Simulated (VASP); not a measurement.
## Driving VASP from ASE on LaB6

Do runs on LaB6 driven from ASE scripts give what the hand-typed input gives? All runs use PBEsol. The start is a cell from a database of measured crystal structures.

Main program and level: VASP 6.6.1; PBEsol; plane waves and PAW (La, B).

## (1) Starting point

The structure is cubic, space group Pm-3m (No. 221). The conventional cell has a = 4.157 Å, b = 4.157 Å, c = 4.157 Å, α = 90.00°, β = 90.00°, γ = 90.00°. Nearest to La lie 24 B at 3.05 Å. B has 6 B at 1.64 to 2.51 Å and 4 La at 3.05 Å nearest. Farther neighbours are not listed.

## (2) Reference run

A single point gives energy, forces and stress at these settings. PBEsol restores the gradient expansion of exchange and is tuned for the cells of solids.

File INCAR:

```
SYSTEM = LaB6
PREC = Accurate
ENCUT = 420
EDIFF = 1E-06
NELM = 100
ISMEAR = -1
SIGMA = 0.05
LREAL = .FALSE.
ALGO = Normal
GGA = PS
NBANDS = 21
LASPH = .TRUE.
LORBIT = 11
LWAVE = .FALSE.
LCHARG = .FALSE.
KPAR = 8
ISIF = 2
```

File POSCAR:

```
LaB6
1.0
    4.1570000000      0.0000000000      0.0000000000
    0.0000000000      4.1570000000      0.0000000000
    0.0000000000      0.0000000000      4.1570000000
La B
1 6
Direct
    0.0000000000      0.0000000000      0.0000000000
    0.1975000000      0.5000000000      0.5000000000
    0.5000000000      0.1975000000      0.5000000000
    0.8025000000      0.5000000000      0.5000000000
    0.5000000000      0.8025000000      0.5000000000
    0.5000000000      0.5000000000      0.1975000000
    0.5000000000      0.5000000000      0.8025000000
```

File KPOINTS:

```
Automatic mesh
0
Gamma
7 7 7
0 0 0
```

Potentials, in the order of the species: La and B (PBE family, release 64).

Run with:

```bash
$ mpirun -np 8 vasp_std
```

What it wrote:

```text
[banner, memory and clock lines left out]
running    8 mpi-ranks, on    1 nodes
 distrk:  each k-point on    1 cores,    8 groups
 distr:  one band on    1 cores,    1 groups

 POSCAR found type information on POSCAR LaB
 POSCAR found :  2 types and       7 ions
|                                                                             |
|           W    W    AA    RRRRR   N    N  II  N    N   GGGG   !!!           |
|           W    W   A  A   R    R  NN   N  II  NN   N  G    G  !!!           |
|           W    W  A    A  R    R  N N  N  II  N N  N  G       !!!           |
|           W WW W  AAAAAA  RRRRR   N  N N  II  N  N N  G  GGG   !            |
|           WW  WW  A    A  R   R   N   NN  II  N   NN  G    G                |
|           W    W  A    A  R    R  N    N  II  N    N   GGGG   !!!           |
|                                                                             |
|     For optimal performance we recommend to set                             |
|       NCORE = 2 up to number-of-cores-per-socket                            |
|     NCORE specifies how many cores store one orbital (NPAR=cpu/NCORE).      |
|     This setting can greatly improve the performance of VASP for DFT.       |
|     The default, NCORE=1 might be grossly inefficient on modern             |
|     multi-core architectures or massively parallel machines. Do your        |
|     Unfortunately you need to use the default for GW and RPA                |
|     calculations (for HF NCORE is supported but not extensively tested      |
|     yet).                                                                   |
|                                                                             |

|                                                                             |
|               ----> ADVICE to this user running VASP <----                  |
|                                                                             |
|     You enforced a specific xc type in the INCAR file but a different       |
|     [... a line on the potential file left out ...]
|     I HOPE YOU KNOW WHAT YOU ARE DOING!                                     |
|                                                                             |

 LDA part: xc-table for (Slater+PW92), standard interpolation
 POSCAR, INCAR and KPOINTS ok, starting setup
 FFT: planning ... GRIDC
 FFT: planning ... GRID_SOFT
 FFT: planning ... GRID
 WAVECAR not read
 entering main loop
       N       E                     dE             d eps       ncg     rms          rms(c)
DAV:   1     0.196329968357E+03    0.19633E+03   -0.97032E+03   880   0.145E+03
DAV:   2    -0.289363392243E+02   -0.22527E+03   -0.20596E+03  1112   0.276E+02
DAV:   3    -0.545598915586E+02   -0.25624E+02   -0.24473E+02  1199   0.145E+02
DAV:   4    -0.555390237084E+02   -0.97913E+00   -0.97443E+00  1548   0.208E+01
DAV:   5    -0.555755840299E+02   -0.36560E-01   -0.36463E-01  1286   0.340E+00    0.889E+00
DAV:   6    -0.517938853916E+02    0.37817E+01   -0.93666E+00  1300   0.170E+01    0.453E+00
DAV:   7    -0.515231734676E+02    0.27071E+00   -0.41861E+00  1448   0.102E+01    0.183E+00
DAV:   8    -0.516291502850E+02   -0.10598E+00   -0.20985E+00  1443   0.132E+01    0.140E+00
DAV:   9    -0.515011521544E+02    0.12800E+00   -0.32546E-01  1417   0.439E+00    0.676E-01
DAV:  10    -0.514818899438E+02    0.19262E-01   -0.19664E-01  1459   0.345E+00    0.132E-01
DAV:  11    -0.514827367415E+02   -0.84680E-03   -0.92649E-03  1491   0.643E-01    0.109E-01
DAV:  12    -0.514824682143E+02    0.26853E-03   -0.62005E-04  1451   0.201E-01    0.624E-02
DAV:  13    -0.514822259555E+02    0.24226E-03   -0.11719E-03  1448   0.266E-01    0.103E-02
DAV:  14    -0.514822341849E+02   -0.82294E-05   -0.59704E-05  1376   0.554E-02    0.789E-03
DAV:  15    -0.514822319148E+02    0.22701E-05   -0.35575E-05  1600   0.531E-02    0.484E-03
DAV:  16    -0.514822320168E+02   -0.10198E-06   -0.19168E-06  1248   0.974E-03
   1 F= -.51482232E+02 E0= -.51474822E+02  d E =-.148208E-01
```

It took 5.4 s on 8 MPI ranks of Intel Xeon 6975P-C (Granite Rapids), shared host; peak memory 1.4 GiB; 38 s of CPU time.

The logs omit lines about the potential files and the build; timing stands in the text.

OUTCAR, selected parts (step 2):

```text
ion  position               nearest neighbor table
   1  0.000  0.000  0.000-
   2  0.197  0.500  0.500-   4 1.64   3 1.78   5 1.78   6 1.78   7 1.78
   3  0.500  0.197  0.500-   5 1.64   4 1.78   2 1.78   6 1.78   7 1.78
   4  0.803  0.500  0.500-   2 1.64   3 1.78   5 1.78   6 1.78   7 1.78
   5  0.500  0.803  0.500-   3 1.64   2 1.78   4 1.78   6 1.78   7 1.78
   6  0.500  0.500  0.197-   7 1.64   3 1.78   4 1.78   5 1.78   2 1.78
   7  0.500  0.500  0.803-   6 1.64   3 1.78   4 1.78   5 1.78   2 1.78

  LATTYP: Found a simple cubic cell.
 ALAT       =     4.1570000000

 Subroutine GETGRP returns: Found 48 space group operations
 (whereof 48 operations were pure point group operations)

The static configuration has the point symmetry O_h .

 Found     20 irreducible k-points:

   k-points           NKPTS =     20   k-points in BZ     NKDIM =     20   number of bands    NBANDS=     21

   dimension x,y,z NGX =    28 NGY =   28 NGZ =   28
   dimension x,y,z NGXF=    56 NGYF=   56 NGZF=   56

   ENCUT  =  420.0 eV  30.87 Ry    5.56 a.u.   6.95  6.95  6.95*2*pi/ulx,y,z

   NELECT =      29.0000    total number of electrons

 k-points in reciprocal lattice and weights: Automatic mesh
   0.00000000  0.00000000  0.00000000       0.003
   0.14285714  0.00000000  0.00000000       0.017
   0.28571429  0.00000000  0.00000000       0.017
   0.42857143  0.00000000  0.00000000       0.017
   0.14285714  0.14285714  0.00000000       0.035
   0.28571429  0.14285714  0.00000000       0.070
   0.42857143  0.14285714  0.00000000       0.070
   0.28571429  0.28571429  0.00000000       0.035
   0.42857143  0.28571429  0.00000000       0.070
[...]
0.42857143  0.42857143  0.28571429       0.070
   0.42857143  0.42857143  0.42857143       0.023

 average (electrostatic) potential at core
       1 -95.7548       2 -24.1437       3 -24.1437       4 -24.1437       5 -24.1437
       6 -24.1437       7 -24.1437

 E-fermi :   8.4476

 k-point     1 :       0.0000    0.0000    0.0000
  band No.  band energies     occupation
    ...
     10       1.4583      2.00000
     11       1.4583      2.00000
     12       6.6918      2.00000
     13       6.6918      2.00000
     14       6.6918      2.00000
     15       8.6376      0.04378
     16       8.6376      0.04378
     17       8.6376      0.04378
     18       9.9098      0.00000
     19       9.9098      0.00000
    ...

 k-point     2 :       0.1429    0.0000    0.0000
  band No.  band energies     occupation
    ...
     11       2.6176      2.00000
     12       6.1483      2.00000
     13       6.1483      2.00000
     14       6.7594      2.00000
     15       7.7773      2.00000
     16       9.2534      0.00000
     17       9.2534      0.00000
     18      10.0000      0.00000
     19      10.3758      0.00000
     20      10.4143      0.00000
    ...

 k-point     3 :       0.2857    0.0000    0.0000
  band No.  band energies     occupation
    ...
     11       4.0643      2.00000
     12       5.4564      2.00000
     13       5.4564      2.00000
     14       6.6780      2.00000
     15       6.9249      2.00000
     16       9.8886      0.00000
     17       9.8886      0.00000
     18      10.0755      0.00000
     19      10.4956      0.00000
     20      10.5973      0.00000
    ...

  Total       -1.6038124     -1.6038124     -1.6038124     -0.0000000      0.0000000     -0.0000000
  in kB      -35.7704240    -35.7704240    -35.7704240     -0.0000000      0.0000000     -0.0000000
  external PRESSURE =     -35.7704240 kB  Pullay stress =       0.0000000 kB

  energy-cutoff  :      420.00
  volume of cell :       71.84
      direct lattice vectors                 reciprocal lattice vectors
     4.157000000  0.000000000  0.000000000     0.240558095  0.000000000  0.000000000
     0.000000000  4.157000000  0.000000000     0.000000000  0.240558095  0.000000000
     0.000000000  0.000000000  4.157000000     0.000000000  0.000000000  0.240558095

 POSITION                                       TOTAL-FORCE (eV/Angst)
 -----------------------------------------------------------------------------------
      0.00000      0.00000      0.00000        -0.000000      0.000000     -0.000000
      0.82101      2.07850      2.07850         0.592830      0.000000     -0.000000
      2.07850      0.82101      2.07850        -0.000000      0.592830     -0.000000
      3.33599      2.07850      2.07850        -0.592830     -0.000000     -0.000000
      2.07850      3.33599      2.07850        -0.000000     -0.592830     -0.000000
      2.07850      2.07850      0.82101        -0.000000     -0.000000      0.592830
      2.07850      2.07850      3.33599        -0.000000     -0.000000     -0.592830
 -----------------------------------------------------------------------------------
    total drift:                               -0.000000     -0.000000      0.000000

  FREE ENERGIE OF THE ION-ELECTRON SYSTEM (eV)
  ---------------------------------------------------
  free  energy   TOTEN  =       -51.4822320168 eV

  energy  without entropy=      -51.4674111754  energy(sigma->0) =      -51.47482160

 total charge
# of ion       s       p       d       f       tot
--------------------------------------------------
    1        2.006   5.640   0.638   0.226   8.510
    2        0.692   1.348   0.000   0.000   2.040
    3        0.692   1.348   0.000   0.000   2.040
    4        0.692   1.348   0.000   0.000   2.040
    5        0.692   1.348   0.000   0.000   2.040
    6        0.692   1.348   0.000   0.000   2.040
    7        0.692   1.348   0.000   0.000   2.040
--------------------------------------------------
tot          6.157  13.726   0.638   0.226  20.747

[... 3 further parts left out ...]
```

This run has no spin polarisation. Its electron count is odd, so without a moment it is a metal by construction. The PAW data sets were made with PBE, which is usual practice but a small mismatch for other functionals. At this level the cell is under a tension of 3.6 GPa, so at these settings it is away from equilibrium.

Numbers from this step:

```
SCF cycles              : 16
electrons               : 29
bands                   : 21
irreducible k-points    : 20
symmetry operations     : 48
free energy (TOTEN)     : -51.4822 eV
energy at zero smearing : -51.4748 eV
Fermi energy            : 8.448 eV
pressure                : -3.577 GPa
metallic                : yes
```

Force by atom:

```tsv
atom	x (eV/Å)	y (eV/Å)	z (eV/Å)	size
La1	0.000	0.000	0.000	0.000
B2	0.593	0.000	0.000	0.593
B3	0.000	0.593	0.000	0.593
B4	-0.593	0.000	0.000	0.593
B5	0.000	-0.593	0.000	0.593
B6	0.000	0.000	0.593	0.593
B7	0.000	0.000	-0.593	0.593
```

The pressure is -3.58 GPa and the largest force 0.593 eV/Å, so the cell is not at a minimum at these settings.

## (3) Total energy, forces and stress (PBEsol, through ASE)

The single point through ASE, with the structure read from a POSCAR.

File run.py:

```python
import numpy as np
from ase.calculators.vasp import Vasp
from ase.io import read
from ase.dft.bandgap import bandgap

atoms = read('structure.vasp')

calc = Vasp(
    xc='pbesol',
    pp='PBE',
    prec='Accurate',
    encut=420,
    ediff=1e-06,
    nelm=100,
    ismear=-1,
    sigma=0.05,
    lreal=False,
    algo='Normal',
    nbands=21,
    lasph=True,
    lorbit=11,
    lwave=False,
    lcharg=False,
    kpar=8,
    isif=2,
    pp_version='64',
    setups={'La': '', 'B': ''},
    kpts=(7, 7, 7),
    gamma=True,
    txt='vasp.out',
)
atoms.calc = calc

print("energy (eV):", round(atoms.get_potential_energy(), 6))
print("Fermi level (eV):", round(calc.get_fermi_level(), 4))
print("forces (eV/A):")
print(np.round(atoms.get_forces(), 4))
print("stress (GPa, Voigt, tension positive):", np.round(atoms.get_stress() * 160.21766, 3))
gap, p1, p2 = bandgap(calc, direct=False)
print("gap on the mesh (eV):", round(gap, 4))
```

File structure.vasp:

```
LaB6
1.0
    4.1570000000      0.0000000000      0.0000000000
    0.0000000000      4.1570000000      0.0000000000
    0.0000000000      0.0000000000      4.1570000000
La B
1 6
Direct
    0.0000000000      0.0000000000      0.0000000000
    0.1975000000      0.5000000000      0.5000000000
    0.5000000000      0.1975000000      0.5000000000
    0.8025000000      0.5000000000      0.5000000000
    0.5000000000      0.8025000000      0.5000000000
    0.5000000000      0.5000000000      0.1975000000
    0.5000000000      0.5000000000      0.8025000000
```

Run with:

```bash
$ export ASE_VASP_COMMAND="mpirun -np 8 vasp_std"
$ python run.py
```

What it wrote:

```text
energy (eV): -51.474822
Fermi level (eV): 8.4476
forces (eV/A):
[[-0.      0.     -0.    ]
 [ 0.5928  0.     -0.    ]
 [-0.      0.5928 -0.    ]
 [-0.5928 -0.     -0.    ]
 [-0.     -0.5928 -0.    ]
 [-0.     -0.      0.5928]
 [-0.     -0.     -0.5928]]
stress (GPa, Voigt, tension positive): [ 3.577  3.577  3.577 -0.     0.     0.   ]
gap on the mesh (eV): 0.0
```

It took 6 s on 8 MPI ranks; peak memory 1.4 GiB; 39 s of CPU time.

ASE turned this into the INCAR:

```
ENCUT = 420.000000
SIGMA = 0.050000
EDIFF = 1.00e-06
ALGO = Normal
GGA = PS
PREC = Accurate
ISIF = 2
ISMEAR = -1
KPAR = 8
LORBIT = 11
NBANDS = 21
NELM = 100
LASPH = .TRUE.
LCHARG = .FALSE.
LWAVE = .FALSE.
LREAL = .FALSE.
```

ASE turned this into the KPOINTS:

```
KPOINTS created by Atomic Simulation Environment
0
Gamma
7 7 7
0 0 0
```

vasp.out:

```text
[banner, memory and clock lines left out]
running    8 mpi-ranks, on    1 nodes
 distrk:  each k-point on    1 cores,    8 groups
 distr:  one band on    1 cores,    1 groups

 POSCAR found type information on POSCAR LaB
 POSCAR found :  2 types and       7 ions
 [... a notice as in an earlier step ...]

 [... a notice as in an earlier step ...]

 LDA part: xc-table for (Slater+PW92), standard interpolation
 POSCAR, INCAR and KPOINTS ok, starting setup
 FFT: planning ... GRIDC
 FFT: planning ... GRID_SOFT
 FFT: planning ... GRID
 WAVECAR not read
 entering main loop
       N       E                     dE             d eps       ncg     rms          rms(c)
[... 16 cycles as in an earlier step ...]
   1 F= -.51482232E+02 E0= -.51474822E+02  d E =-.148208E-01
```

From OUTCAR (step 3):

```text
The static configuration has the point symmetry O_h .

 Found     20 irreducible k-points:

   NELECT =      29.0000    total number of electrons

 E-fermi :   8.4476

[... 19 parts as in an earlier step ...]

[... 1 further part left out ...]
```

Force by atom:

```tsv
atom	x (eV/Å)	y (eV/Å)	z (eV/Å)	size
La1	0.000	0.000	0.000	0.000
B2	0.593	0.000	0.000	0.593
B3	0.000	0.593	0.000	0.593
B4	-0.593	0.000	0.000	0.593
B5	0.000	-0.593	0.000	0.593
B6	0.000	0.000	0.593	0.593
B7	0.000	0.000	-0.593	0.593
```

The energy equals that of the run typed by hand within 0.01 meV an atom.

(Part 1 of 3 ends here.)

[Lines on the potential files, build, host, timing and source positions are cut from VASP's logs without a mark.]

[Logs are printed without paths, hosts, clocks, repeated set-up lines and the standing remarks that a program may print on its own settings, such as how far it seeks lower states.]

[Hosts, paths, dates, database ids (printed as entryN), source tags and the programs' standing remarks are cut or masked in the printed files.]

[A measured line is paired with the nearest computed mode of its activity, which favours agreement.]

[In band tables of VASP the shares of atoms and orbitals are scaled to a sum of 1 inside the atoms' spheres.]
